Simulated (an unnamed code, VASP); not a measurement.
# TiGe in VASP and in the unnamed code

The input INCAR:

```
ALGO = Normal
EDIFF = 1E-7
EDIFFG = -0.005
ENCUT = 600
GGA = PE
IBRION = 2
ISIF = 3
ISMEAR = 0
LASPH = T
LCHARG = F
LREAL = F
LWAVE = F
NELM = 100
NSW = 100
PREC = Accurate
SIGMA = 0.01
```

The input KPOINTS:

```
k-points
0
Gamma
  10 10 10
```

File POSCAR:

```
TiGe
1.0
    0.0000000000      2.9256982284      2.9256982284
    2.9256982284      0.0000000000      2.9256982284
    2.9256982284      2.9256982284      0.0000000000
Ti Ge
1 1
Direct
    0.0000000000      0.0000000000      0.0000000000
    0.2500000000      0.2500000000      0.2500000000
```

Input for the unnamed code:

```yaml
crystal:
  lattice:
    - [0.0, 2.9256982284, 2.9256982284]
    - [2.9256982284, 0.0, 2.9256982284]
    - [2.9256982284, 2.9256982284, 0.0]
  atoms:
    - { symbol: Ti, position: [0.0, 0.0, 0.0] }
    - { symbol: Ge, position: [0.25, 0.25, 0.25] }
basis:
  ecutwfc: 420
kpoints:
  mp_grid: { grid: [10, 10, 10] }
hamiltonian:
  xc: pbe
scf:
  occupations: { method: gaussian, width: 0.01 }
output:
  forces: true
  stress: true
  eigenvalues: true
relax:
  adjacent_minimum: "off"
  f_tol: 0.005
  max_steps: 80
  cell: { stress_tol: 0.05 }
```

The cell comes from a database or a generator and needn't be the stable form of this composition.

Alike in both runs: task relaxation of cell and atoms; functional PBE; k mesh 10 × 10 × 10; occupations gaussian, width 0.01 eV; no spin polarisation.

|  | VASP | unnamed code |
| --- | --- | --- |
| version | VASP 6.6.1 | unnamed code |
| potentials or method | VASP PAW PBE potentials, release 64 (Ti_sv, Ge_d) | scalar-relativistic, plane waves, PAW |
| plane-wave cutoff (eV) | 600 | 420 |
| valence electrons in the cell | 26 | 26 |

The unnamed code gave:

- gap on the k mesh at the Fermi level, each at its own relaxed structure (eV): 0.25
- relaxed volume (Å³/atom): 24.98
- relaxed cell length with the largest relative difference (Å): 4.134

What did VASP give for the same quantities?

gap on the k mesh at the Fermi level, each at its own relaxed structure (eV): 0.25; relaxed volume (Å³/atom): 24.97; relaxed cell length with the largest relative difference (Å): 4.134.

A k mesh can miss the band edges.
